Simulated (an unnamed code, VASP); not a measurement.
# Cross-check of Si5Ge8H11 (H-capped Ge nanowire along [112] with a Si core) between VASP and the unnamed code, part 2 of 2

Aim: how closely do two programs agree when they are given the same cell, functional and k mesh? Of the first pair: The structure shown is the start of the unnamed-code relaxation below; VASP solves that cell, so the two are compared at the walk's first step.

VASP 6.6.1 and the unnamed code.

So far. Step 5 (unnamed code: relaxation, PBEsol): This is the run of step 2 again, met here at its other cell.

**6. VASP: single point, PBEsol, relaxed atoms in a fixed cell, pair 2**

Level of this step: PBEsol, spin-polarised from a ferromagnetic start; plane waves and PAW (Ge_d, Si, H) (VASP).

The same cell, functional, mesh and smearing now go to VASP, with its own data sets.

INCAR

```
SYSTEM = Si5Ge8H11
PREC = Accurate
ENCUT = 410
EDIFF = 1E-06
NELM = 200
ISMEAR = -1
SIGMA = 0.01
LREAL = Auto
ALGO = Normal
GGA = PS
NELECT = 859
NBANDS = 530
ISPIN = 2
MAGMOM = 0 0 0 0 0 0 0 0 0 0 0 0 0 0 0 0 -0 0 0 0 0 -0 0 0 0 0 -0 0 0 0 0 0 0 0 0 0 0 0 0 0 0 0 0 0 0 0 0 0 0 0 0.01 0.01 0.01 0.01 0 0 0 0.01 0.01 0.01 0.01 0 0 0 0.01 0.01 0.01 0.01 0 0.01 0.01 0.01 0.01 0.01 0.01 0.01 0.01 0.01 0 0 0 0 0 0 0 0 0 0 0 0 0 0 0 0 0 0 -0 -0 0 -0 0 -0 -0 -0 0 -0 -0 -0 -0 -0 0 -0 -0 -0 0 0 0 0 -0 -0 0 0 0 0 0 0 0 0 -0 -0 -0 0 0 0 0 0 0 0 -0 -0 -0 0 0 0
LORBIT = 11
LWAVE = .FALSE.
LCHARG = .FALSE.
ISIF = 2
LASPH = .TRUE.
GGA_COMPAT = .FALSE.
```

POSCAR

```
Si5Ge8H11
1.0
   20.5001000000      0.0000000000      0.0000000000
    0.0000000000     20.4099600000      0.0000000000
    0.0000000000      0.0000000000     20.7888200000
Ge Si H
48 30 66
Direct
    0.3103200000      0.6380900000      0.0554600000
    0.3131300000      0.6752800000      0.1662600000
    0.3100500000      0.4890700000      0.2739500000
    0.3126700000      0.5194800000      0.0540700000
    0.3103500000      0.6380100000      0.3888200000
    0.3131900000      0.6752700000      0.4996000000
    0.3100100000      0.4892800000      0.6072500000
    0.3127400000      0.5194000000      0.3874100000
    0.3103000000      0.6381300000      0.7221800000
    0.3132200000      0.6754900000      0.8329200000
    0.3100500000      0.4891500000      0.9406100000
    0.3126800000      0.5195300000      0.7207300000
    0.4079600000      0.3197300000      0.0059100000
    0.4050100000      0.3658900000      0.1134400000
    0.4070800000      0.6721800000      0.9970400000
    0.4996900000      0.3251200000      0.1707800000
    0.4998200000      0.3655300000      0.2804900000
    0.4081400000      0.3197200000      0.3392300000
    0.4051900000      0.3658200000      0.4467800000
    0.4070700000      0.6721100000      0.3303600000
    0.4999500000      0.3251900000      0.5041000000
    0.4999300000      0.3655900000      0.6138200000
    0.4080800000      0.3198800000      0.6723700000
    0.4050100000      0.3659500000      0.7799300000
    0.4070300000      0.6721600000      0.6636900000
    0.4996400000      0.3252100000      0.8373700000
    0.4995500000      0.3655900000      0.9470900000
    0.6893100000      0.6379000000      0.0554700000
    0.6864600000      0.6751600000      0.1662400000
    0.5911800000      0.3196300000      0.0058000000
[... 108 atom lines left out ...]
    0.6566000000      0.3296700000      0.6367200000
    0.6569100000      0.3427200000      0.8154700000
    0.5904900000      0.7481700000      0.6625900000
    0.7028200000      0.4148700000      0.9331400000
    0.7478100000      0.5252000000      0.9098700000
    0.7490000000      0.4922900000      0.7539200000
```

KPOINTS

```
Automatic mesh
0
Gamma
1 1 1
0 0 0
```

The projector-augmented-wave data sets are Ge_d, Si and H (PBE family, release 64).

Launch:

```sh
$ export OMP_NUM_THREADS=3
$ mpirun -np 1 vasp_gam
```

What it wrote:

```text
[banner, memory and clock lines left out]
running    1 mpi-ranks, on    1 nodes
[...]
Offloading initialized ...    1 GPUs detected
[...]
[... a notice as in an earlier step ...]

 LDA part: xc-table for (Slater+PW92), standard interpolation
 POSCAR, INCAR and KPOINTS ok, starting setup
[...]
entering main loop
       N       E                     dE             d eps       ncg     rms          rms(c)
DAV:   1     0.901404798972E+04    0.90140E+04   -0.36155E+05  2264   0.175E+03
DAV:   2     0.113786547790E+04   -0.78762E+04   -0.76808E+04  2824   0.393E+02
DAV:   3    -0.483861371531E+03   -0.16217E+04   -0.15792E+04  2988   0.197E+02
DAV:   4    -0.629069676571E+03   -0.14521E+03   -0.14380E+03  2464   0.627E+01
DAV:   5    -0.634818042649E+03   -0.57484E+01   -0.57182E+01  3008   0.122E+01BRMIX: very serious problems
 the old and the new charge density differ
 old charge density:   858.00000 new  859.00001
    0.338E+01
DAV:   6    -0.619140136456E+03    0.15678E+02   -0.74746E+00  2464   0.517E+00    0.193E+01
DAV:   7    -0.611291422160E+03    0.78487E+01   -0.18017E+01  2416   0.730E+00    0.237E+00
DAV:   8    -0.611164122124E+03    0.12730E+00   -0.21387E+00  2528   0.721E+00    0.154E+00
DAV:   9    -0.611094107491E+03    0.70015E-01   -0.43905E-01  2680   0.350E+00    0.103E+00
[...]
DAV:  31    -0.611020570169E+03   -0.28131E-05   -0.90092E-08  1488   0.102E-03    0.113E-04
DAV:  32    -0.611020571395E+03   -0.12257E-05   -0.51721E-08  1520   0.837E-04    0.937E-05
DAV:  33    -0.611020571839E+03   -0.44430E-06   -0.24053E-08  1544   0.619E-04
   1 F= -.61102057E+03 E0= -.61101346E+03  d E =-.142320E-01  mag=     0.9891
```

Hardware: 1 × NVIDIA H100 80GB HBM3 (shared with other runs) with 1 MPI rank × 3 threads of AMD EPYC 7R13 (Zen 3), shared host.

From OUTCAR (step 6):

```text
 magnetization (x)
# of ion       s       p       d       tot
------------------------------------------
    1        0.002   0.001   0.001   0.004
    2        0.000  -0.000   0.001   0.001
    3        0.001   0.001   0.001   0.002
    4        0.001   0.001   0.001   0.003
    5        0.002   0.001   0.001   0.003
    6        0.000  -0.000   0.001   0.001
[...]
142        0.000   0.000   0.000   0.000
  143        0.000   0.000   0.000   0.000
  144        0.000   0.000   0.000   0.000
--------------------------------------------------
tot          0.099   0.109   0.030   0.238
```

**7. Comparison**

Both answers:

| quantity | unnamed code | VASP | difference |
| --- | --- | --- | --- |
| total moment (μB) | 0.99 | 0.99 | 0.00 |

The largest component of a force difference here is 17 meV/Å. Where the cell holds vacuum, a pressure given here is an average over it and none of the material. The cell carries a charge of -1 e against a uniform background, so its pressure also hangs on how the neutralising background is counted, and in a defect's cell a gap may be the spacing between its levels.

**8. What came out**

| Property | Result |
| --- | --- |
| r.m.s. force difference (single point, PBEsol, start cell, pair 1) | 8.3 meV/Å |
| difference in total moment (single point, PBEsol, relaxed atoms in a fixed cell, pair 2) | -6.9e-4 μB |
| r.m.s. force difference (single point, PBEsol, relaxed atoms in a fixed cell, pair 2) | 8.1 meV/Å |

The r.m.s. force difference is 8.3 meV/Å (single point, PBEsol, start cell, pair 1), within the 12 meV/Å picked in this series as the mark of a large difference. The single point, PBEsol, start cell, pair 1 pair compares unlike magnetic states, so its differences don't measure the programs. The single point, PBEsol, relaxed atoms in a fixed cell, pair 2 pair compares unlike magnetic states, so its differences don't measure the programs. How closely two codes agree says nothing of how well the functional describes the real material.

[Lines on the potential files, build, host, timing and source positions are cut from VASP's logs without a mark.]

[Logs are printed without paths, hosts, clocks, repeated set-up lines and the standing remarks that a program may print on its own settings, such as how far it seeks lower states.]

[Hosts, paths, dates, database ids (printed as entryN), source tags and the programs' standing remarks are cut or masked in the printed files.]

[VASP runs that did not converge can be left out without a line of their own.]
